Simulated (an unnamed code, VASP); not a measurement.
## Te2Pd: VASP beside the unnamed code

One calculation is typed for both programs; each brings its own data sets. How far apart do they land? The cell is taken from a series of runs on this material, whose earlier steps may have relaxed, scaled, displaced or heated it; both programs get it as it stands.

Main program and level: unnamed code; plane waves, with VASP 6.6.1 beside it; PBEsol.

## Step 1: The structure

The cell holds 3 atoms: 1 Pd and 2 Te. Its edges and angles: a = 3.845 Å, b = 3.845 Å, c = 30.424 Å, α = 90.0°, β = 90.0°, γ = 120.0°. Vacuum lies along c.

## Step 2: VASP: zone-centre phonons, PBEsol

Second derivatives magnify differences that forces hide, and they need a tight electronic threshold.

Lines of VASP's logs that name or quote its potential files are left out.

Input file INCAR:

```
SYSTEM = Te2Pd
PREC = Accurate
ENCUT = 500
EDIFF = 1E-08
NELM = 120
ISMEAR = 0
SIGMA = 0.02
LREAL = .FALSE.
ALGO = Normal
GGA = PS
NBANDS = 17
LASPH = .TRUE.
LORBIT = 11
LWAVE = .FALSE.
LCHARG = .FALSE.
ISIF = 2
IBRION = 8
GGA_COMPAT = .FALSE.
NELMDL = -8
KPAR = 2
```

Input file POSCAR:

```
Te2Pd
1.0
    3.8454332032      0.0000000000      0.0000000000
   -1.9227166016      3.3302428426      0.0000000000
    0.0000000000      0.0000000000     30.4240000000
Pd Te
1 2
Direct
    0.0000000000      0.0000000000      0.3286878780
    0.3333333333      0.6666666667      0.3763169625
    0.6666666667      0.3333333333      0.2810587935
```

Input file KPOINTS:

```
Automatic mesh
0
Gamma
12 12 1
0 0 0
```

The projector-augmented-wave data sets are Pd and Te (PBE family, release 64).

Command:

```
$ mpirun -np 2 vasp_std
```

Numbers of over 12 decimals in the logs are rounded to 6 here.

The log of the run:

```text
[banner, memory and clock lines left out]
running    2 mpi-ranks, on    1 nodes
 distrk:  each k-point on    1 cores,    2 groups
 distr:  one band on    1 cores,    1 groups

 POSCAR found type information on POSCAR PdTe
 POSCAR found :  2 types and       3 ions
|                                                                             |
|               ----> ADVICE to this user running VASP <----                  |
|                                                                             |
|     You enforced a specific xc type in the INCAR file but a different       |
|     [... a line on the potential file left out ...]
|     I HOPE YOU KNOW WHAT YOU ARE DOING!                                     |
|                                                                             |

 LDA part: xc-table for (Slater+PW92), standard interpolation
 POSCAR, INCAR and KPOINTS ok, starting setup
 FFT: planning ... GRIDC
 FFT: planning ... GRID_SOFT
 FFT: planning ... GRID
 WAVECAR not read
 entering main loop
       N       E                     dE             d eps       ncg     rms          rms(c)
DAV:   1     0.157387594407E+03    0.15739E+03   -0.65289E+03   646   0.867E+02
DAV:   2     0.112951422589E+01   -0.15626E+03   -0.14780E+03   946   0.159E+02
DAV:   3    -0.137901701660E+02   -0.14920E+02   -0.14635E+02   797   0.583E+01
DAV:   4    -0.141188846898E+02   -0.32871E+00   -0.32848E+00   990   0.994E+00
DAV:   5    -0.141226252034E+02   -0.37405E-02   -0.37404E-02  1048   0.105E+00
DAV:   6    -0.141227060271E+02   -0.80824E-04   -0.80823E-04  1007   0.977E-02
DAV:   7    -0.141227085942E+02   -0.25671E-05   -0.25673E-05  1039   0.162E-02
DAV:   8    -0.141227086949E+02   -0.10068E-06   -0.10060E-06  1022   0.223E-03    0.115E+01
DAV:   9    -0.138556115224E+02    0.26710E+00   -0.30540E+00   658   0.183E+01    0.744E+00
DAV:  10    -0.137267573692E+02    0.12885E+00   -0.17002E+00   738   0.149E+01    0.347E+00
DAV:  11    -0.136130513543E+02    0.11371E+00   -0.26442E-01   813   0.597E+00    0.692E-01
DAV:  12    -0.136107602557E+02    0.22911E-02   -0.35434E-02   871   0.141E+00    0.289E-01
DAV:  13    -0.136107458354E+02    0.14420E-04   -0.15579E-03   828   0.297E-01    0.186E-01
DAV:  14    -0.136107808483E+02   -0.35013E-04   -0.22413E-04   842   0.105E-01    0.549E-02
[...]
DAV:  24    -0.136110064264E+02   -0.10042E-05   -0.12663E-08   716   0.407E-04    0.626E-04
DAV:  25    -0.136110071009E+02   -0.67448E-06   -0.43524E-09   630   0.285E-04    0.393E-04
DAV:  26    -0.136110075494E+02   -0.44858E-06   -0.50425E-09   645   0.477E-04    0.437E-04
DAV:  27    -0.136110076870E+02   -0.13759E-06   -0.45199E-10   660   0.189E-04    0.196E-04
DAV:  28    -0.136110078273E+02   -0.14031E-06   -0.50808E-10   559   0.133E-04    0.110E-04
DAV:  29    -0.136110078641E+02   -0.36766E-07    0.30761E-10   647   0.804E-05    0.585E-05
DAV:  30    -0.136110078763E+02   -0.12162E-07    0.45197E-10   583   0.522E-05    0.180E-05
DAV:  31    -0.136110078799E+02   -0.36114E-08    0.50890E-10   605   0.159E-05
   1 F= -.13611008E+02 E0= -.13610776E+02  d E =-.464163E-03
 Linear response reoptimize wavefunctions to high precision
DAV:   1    -0.136110078807E+02   -0.86197E-09    0.52061E-10   610   0.911E-06
DAV:   2    -0.136110078807E+02    0.16371E-10    0.52862E-10   613   0.311E-06
 Linear response DOF=           4
 Linear response progress:
  Degree of freedom:   1/  4
       N       E                     dE             d eps       ncg     rms          rms(c)
RMM:   1    -0.256021258030E+00   -0.25602E+00   -0.24973E-01  2639   0.342E+00
RMM:   2    -0.253263699245E+00    0.27576E-02   -0.65412E-03  2268   0.507E-01    0.187E-01
RMM:   3    -0.253344803276E+00   -0.81104E-04   -0.28546E-04  2202   0.115E-01    0.111E-01
RMM:   4    -0.253954001493E+00   -0.60920E-03   -0.57246E-04  2305   0.136E-01    0.203E-02
RMM:   5    -0.253858735188E+00    0.95266E-04   -0.22822E-05  2306   0.318E-02    0.102E-02
RMM:   6    -0.253815155772E+00    0.43579E-04   -0.83288E-06  2384   0.161E-02    0.172E-03
RMM:   7    -0.253813514861E+00    0.16409E-05   -0.89414E-07  2486   0.543E-03    0.142E-03
RMM:   8    -0.253806685918E+00    0.68289E-05   -0.32004E-07  2518   0.129E-03    0.935E-04
RMM:   9    -0.253795429040E+00    0.11257E-04   -0.24187E-07  2510   0.153E-03    0.175E-04
RMM:  10    -0.253795995350E+00   -0.56631E-06   -0.52709E-07  2578   0.377E-04    0.757E-05
RMM:  11    -0.253796731583E+00   -0.73623E-06   -0.11010E-08  2616   0.117E-04    0.128E-05
RMM:  12    -0.253796856504E+00   -0.12492E-06   -0.31873E-08  2674   0.426E-05    0.516E-06
RMM:  13    -0.253796882607E+00   -0.26103E-07   -0.36371E-08  2629   0.182E-05    0.422E-06
RMM:  14    -0.253796846517E+00    0.36090E-07   -0.33514E-09  2639   0.126E-05    0.161E-06
RMM:  15    -0.253796834475E+00    0.12042E-07   -0.15303E-09  2556   0.113E-05    0.149E-07
RMM:  16    -0.253796834243E+00    0.23162E-09   -0.45959E-09  2118   0.101E-05    0.141E-07
 first order change of Fermi-energy   0.28760E-03
 force on displaced ion       1 direction 1 : -11.629   0.000   0.000
 Linear response progress:
  Degree of freedom:   2/  4
       N       E                     dE             d eps       ncg     rms          rms(c)
RMM:   1    -0.279929692862E+00   -0.27993E+00   -0.25278E-01  1224   0.343E+00
RMM:   2    -0.276072308513E+00    0.38574E-02   -0.68773E-03  1012   0.543E-01    0.193E-01
RMM:   3    -0.276136045496E+00   -0.63737E-04   -0.31376E-04   998   0.132E-01    0.113E-01
RMM:   4    -0.276680349157E+00   -0.54430E-03   -0.59667E-04  1113   0.145E-01    0.223E-02
RMM:   5    -0.276642050694E+00    0.38298E-04   -0.22829E-05  1113   0.285E-02    0.142E-02
RMM:   6    -0.276590736073E+00    0.51315E-04   -0.13483E-05  1109   0.208E-02    0.507E-03
RMM:   7    -0.276575070453E+00    0.15666E-04   -0.14835E-06  1106   0.661E-03    0.188E-03
RMM:   8    -0.276563658889E+00    0.11412E-04   -0.42698E-07  1128   0.326E-03    0.406E-04
RMM:   9    -0.276562327218E+00    0.13317E-05   -0.27216E-08  1149   0.780E-04    0.244E-04
RMM:  10    -0.276562871390E+00   -0.54417E-06    0.73176E-10  1162   0.253E-04    0.141E-04
RMM:  11    -0.276563379992E+00   -0.50860E-06    0.14803E-08  1139   0.235E-04    0.604E-05
RMM:  12    -0.276563465027E+00   -0.85035E-07    0.74814E-08  1177   0.123E-04    0.471E-05
RMM:  13    -0.276563459159E+00    0.58674E-08   -0.37314E-08  1187   0.145E-04    0.601E-05
 first order change of Fermi-energy   0.11123E-02
 force on displaced ion       1 direction 3 :  -0.000  -0.000 -11.941
 Linear response progress:
  Degree of freedom:   3/  4
       N       E                     dE             d eps       ncg     rms          rms(c)
RMM:   1    -0.410263049398E-01   -0.41026E-01    0.31963E-02  6070   0.104E+00
RMM:   2    -0.406544020305E-01    0.37190E-03   -0.18815E-03  4091   0.231E-01    0.719E-02
RMM:   3    -0.406484260275E-01    0.59760E-05   -0.96051E-05  4102   0.590E-02    0.440E-02
RMM:   4    -0.406400803522E-01    0.83457E-05   -0.19713E-05  4342   0.264E-02    0.117E-02
RMM:   5    -0.406330041897E-01    0.70762E-05   -0.80496E-07  4469   0.710E-03    0.325E-03
RMM:   6    -0.406249557021E-01    0.80485E-05   -0.50939E-08  4521   0.235E-03    0.908E-04
RMM:   7    -0.406238654048E-01    0.10903E-05    0.25058E-09  4579   0.689E-04    0.362E-04
RMM:   8    -0.406237699477E-01    0.95457E-07   -0.31782E-08  4600   0.341E-04    0.171E-04
RMM:   9    -0.406237232979E-01    0.46650E-07   -0.13692E-08  4538   0.156E-04    0.264E-05
RMM:  10    -0.406236480512E-01    0.75247E-07    0.10801E-09  4656   0.491E-05    0.893E-06
RMM:  11    -0.406236333607E-01    0.14690E-07   -0.15586E-08  4669   0.208E-05    0.490E-06
RMM:  12    -0.406236332798E-01    0.80858E-10   -0.11811E-08  4649   0.127E-05    0.327E-06
 first order change of Fermi-energy   0.19828E-03
 force on displaced ion       2 direction 1 :  -5.540   0.000  -0.000
 Linear response progress:
  Degree of freedom:   4/  4
       N       E                     dE             d eps       ncg     rms          rms(c)
RMM:   1    -0.777876932890E-01   -0.77788E-01    0.36565E-02  1455   0.104E+00
RMM:   2    -0.770188698020E-01    0.76882E-03   -0.17037E-03  1077   0.232E-01    0.120E-01
RMM:   3    -0.769433856258E-01    0.75484E-04   -0.14135E-04  1128   0.670E-02    0.832E-02
RMM:   4    -0.768705703478E-01    0.72815E-04   -0.11222E-04  1156   0.588E-02    0.379E-02
RMM:   5    -0.768644755445E-01    0.60948E-05   -0.54661E-05  1135   0.425E-02    0.127E-02
RMM:   6    -0.768593330462E-01    0.51425E-05   -0.37728E-06  1134   0.112E-02    0.763E-03
RMM:   7    -0.768654120666E-01   -0.60790E-05   -0.93108E-07  1159   0.569E-03    0.180E-03
RMM:   8    -0.768643285934E-01    0.10835E-05   -0.68451E-08  1155   0.221E-03    0.873E-04
RMM:   9    -0.768652315949E-01   -0.90300E-06   -0.20774E-08  1167   0.789E-04    0.767E-04
RMM:  10    -0.768667799681E-01   -0.15484E-05   -0.11798E-08  1144   0.549E-04    0.293E-04
RMM:  11    -0.768677985682E-01   -0.10186E-05   -0.16513E-08  1173   0.270E-04    0.212E-04
RMM:  12    -0.768705701035E-01   -0.27715E-05   -0.27147E-08  1174   0.436E-04    0.194E-04
RMM:  13    -0.768704952042E-01    0.74899E-07    0.51706E-08  1198   0.835E-05    0.123E-04
RMM:  14    -0.768711642746E-01   -0.66907E-06    0.66667E-08  1215   0.199E-04    0.490E-05
RMM:  15    -0.768712425542E-01   -0.78280E-07   -0.23911E-07  1232   0.685E-05    0.205E-05
RMM:  16    -0.768712592101E-01   -0.16656E-07   -0.11131E-07  1254   0.777E-05    0.293E-05
RMM:  17    -0.768712642190E-01   -0.50089E-08   -0.77604E-08  1209   0.291E-05    0.183E-05
 first order change of Fermi-energy   0.39619E+00
 force on displaced ion       2 direction 3 :   0.000   0.000  -7.293
 Linear response finished
```

Parts of OUTCAR (step 2):

```text
ion  position               nearest neighbor table
   1  0.000  0.000  0.329-   3 2.65   2 2.65   3 2.65   2 2.65   3 2.65   2 2.65
   2  0.333  0.667  0.376-   1 2.65   1 2.65   1 2.65   3 3.65   3 3.65   3 3.65
   3  0.667  0.333  0.281-   1 2.65   1 2.65   1 2.65   2 3.65   2 3.65   2 3.65

  LATTYP: Found a hexagonal cell.
 ALAT       =     3.8454332032
 C/A-ratio  =     7.9117223970

 Subroutine GETGRP returns: Found 12 space group operations
 (whereof  6 operations were pure point group operations)

The static configuration has the point symmetry C_3v.
 The point group associated with its full space group is D_3d.

 Found     19 irreducible k-points:

   k-points           NKPTS =     19   k-points in BZ     NKDIM =     19   number of bands    NBANDS=     17

   dimension x,y,z NGX =    28 NGY =   28 NGZ =  224
   dimension x,y,z NGXF=    56 NGYF=   56 NGZF=  448

   ENCUT  =  500.0 eV  36.75 Ry    6.06 a.u.   7.01  7.01 55.47*2*pi/ulx,y,z

   NELECT =      22.0000    total number of electrons

 k-points in reciprocal lattice and weights: Automatic mesh
   0.00000000  0.00000000  0.00000000       0.007
   0.08333333  0.00000000  0.00000000       0.042
   0.16666667  0.00000000  0.00000000       0.042
   0.25000000  0.00000000  0.00000000       0.042
   0.33333333  0.00000000  0.00000000       0.042
   0.41666667 -0.00000000  0.00000000       0.042
   0.50000000  0.00000000  0.00000000       0.021
   0.08333333  0.08333333  0.00000000       0.042
   0.16666667  0.08333333  0.00000000       0.083
[...]
0.33333333  0.25000000  0.00000000       0.083
   0.33333333  0.33333333  0.00000000       0.014

 average (electrostatic) potential at core
       1 -83.7345       2 -96.7292       3 -96.7292

  Total        1.0856516      1.0856516     -0.0059902      0.0000000     -0.0000000     -0.0000000
  in kB        4.4644050      4.4644050     -0.0246329      0.0000000     -0.0000000     -0.0000000
  external PRESSURE =       2.9680590 kB  Pullay stress =       0.0000000 kB

  energy-cutoff  :      500.00
  volume of cell :      389.62
      direct lattice vectors                 reciprocal lattice vectors
     3.845433203  0.000000000  0.000000000     0.260048725  0.150139201  0.000000000
    -1.922716602  3.330242843  0.000000000     0.000000000  0.300278402  0.000000000
     0.000000000  0.000000000 30.424000000     0.000000000  0.000000000  0.032868788

 POSITION                                       TOTAL-FORCE (eV/Angst)
 -----------------------------------------------------------------------------------
      0.00000      0.00000     10.00000         0.000000      0.000000      0.000000
     -0.00000      2.22016     11.44907        -0.000000     -0.000000      0.000339
      1.92272      1.11008      8.55093        -0.000000      0.000000     -0.000339
 -----------------------------------------------------------------------------------
    total drift:                                0.000000     -0.000000     -0.000054

 Eigenvectors and eigenvalues of the dynamical matrix
 ----------------------------------------------------

   1 f  =    6.233477 THz    39.166088 2PiTHz  207.926395 cm-1    25.779576 meV
             X         Y         Z           dx          dy          dz
      0.000000  0.000000 10.000000     0.000000   -0.000000   -0.840112
     -0.000000  2.220162 11.449067    -0.000000    0.000000    0.383544
      1.922717  1.110081  8.550933    -0.000000    0.000000    0.383544

   2 f  =    6.154662 THz    38.670880 2PiTHz  205.297416 cm-1    25.453624 meV
             X         Y         Z           dx          dy          dz
      0.000000  0.000000 10.000000     0.000003    0.839651   -0.000000
     -0.000000  2.220162 11.449067    -0.000001   -0.384048    0.000000
      1.922717  1.110081  8.550933    -0.000001   -0.384048    0.000000

   3 f  =    6.154662 THz    38.670880 2PiTHz  205.297416 cm-1    25.453624 meV
             X         Y         Z           dx          dy          dz
      0.000000  0.000000 10.000000    -0.839651    0.000003   -0.000000
     -0.000000  2.220162 11.449067     0.384048   -0.000001    0.000000
      1.922717  1.110081  8.550933     0.384048   -0.000001    0.000000

   4 f  =    4.062690 THz    25.526632 2PiTHz  135.516739 cm-1    16.801927 meV
             X         Y         Z           dx          dy          dz
      0.000000  0.000000 10.000000    -0.000000    0.000000    0.000000
     -0.000000  2.220162 11.449067     0.000000   -0.000000    0.707107
      1.922717  1.110081  8.550933    -0.000000   -0.000000   -0.707107

   5 f  =    3.170192 THz    19.918904 2PiTHz  105.746223 cm-1    13.110855 meV
             X         Y         Z           dx          dy          dz
      0.000000  0.000000 10.000000     0.000000    0.000000    0.000000
     -0.000000  2.220162 11.449067    -0.000007    0.707107    0.000000
      1.922717  1.110081  8.550933     0.000007   -0.707107    0.000000

   6 f  =    3.170192 THz    19.918904 2PiTHz  105.746223 cm-1    13.110855 meV
             X         Y         Z           dx          dy          dz
      0.000000  0.000000 10.000000     0.000000    0.000000    0.000000
     -0.000000  2.220162 11.449067     0.707107    0.000007   -0.000000
      1.922717  1.110081  8.550933    -0.707107   -0.000007    0.000000

   7 f/i=    0.000509 THz     0.003200 2PiTHz    0.016990 cm-1     0.002106 meV
             X         Y         Z           dx          dy          dz
      0.000000  0.000000 10.000000     0.000000    0.000000   -0.542413
     -0.000000  2.220162 11.449067     0.000000    0.000000   -0.594049
      1.922717  1.110081  8.550933     0.000000    0.000000   -0.594049

   8 f/i=    0.004718 THz     0.029643 2PiTHz    0.157369 cm-1     0.019511 meV
             X         Y         Z           dx          dy          dz
      0.000000  0.000000 10.000000    -0.374531    0.393335    0.000000
     -0.000000  2.220162 11.449067    -0.409422    0.429978    0.000000
      1.922717  1.110081  8.550933    -0.409422    0.429978    0.000000

   9 f/i=    0.004718 THz     0.029643 2PiTHz    0.157369 cm-1     0.019511 meV
             X         Y         Z           dx          dy          dz
      0.000000  0.000000 10.000000    -0.393335   -0.374531   -0.000000
     -0.000000  2.220162 11.449067    -0.429978   -0.409422   -0.000000
      1.922717  1.110081  8.550933    -0.429978   -0.409422   -0.000000

 ELASTIC MODULI CONTR FROM IONIC RELAXATION (kBar)
 Direction    XX          YY          ZZ          XY          YZ          ZX
 --------------------------------------------------------------------------------
 XX        -254.8308    -38.7784   -147.6593     -0.0000     99.5220      0.0000
 YY         -38.7784   -254.8308   -147.6593      0.0000    -99.5220     -0.0000
 ZZ        -147.6593   -147.6593   -148.5189      0.0000      0.0000     -0.0000
 XY          -0.0000      0.0000      0.0000   -108.0262      0.0000     90.2210
 YZ          99.5220    -99.5220      0.0000      0.0000    -91.6873     -0.0000
 ZX           0.0000     -0.0000     -0.0000     90.2210     -0.0000    -75.3505
 --------------------------------------------------------------------------------
```

(Continued in part 2 of 2.)

[Lines on the potential files, build, host, timing and source positions are cut from VASP's logs without a mark.]

[Logs are printed without paths, hosts, clocks, repeated set-up lines and the standing remarks that a program may print on its own settings, such as how far it seeks lower states.]

[Hosts, paths, dates, database ids (printed as entryN), source tags and the programs' standing remarks are cut or masked in the printed files.]

[VASP runs that did not converge can be left out without a line of their own.]
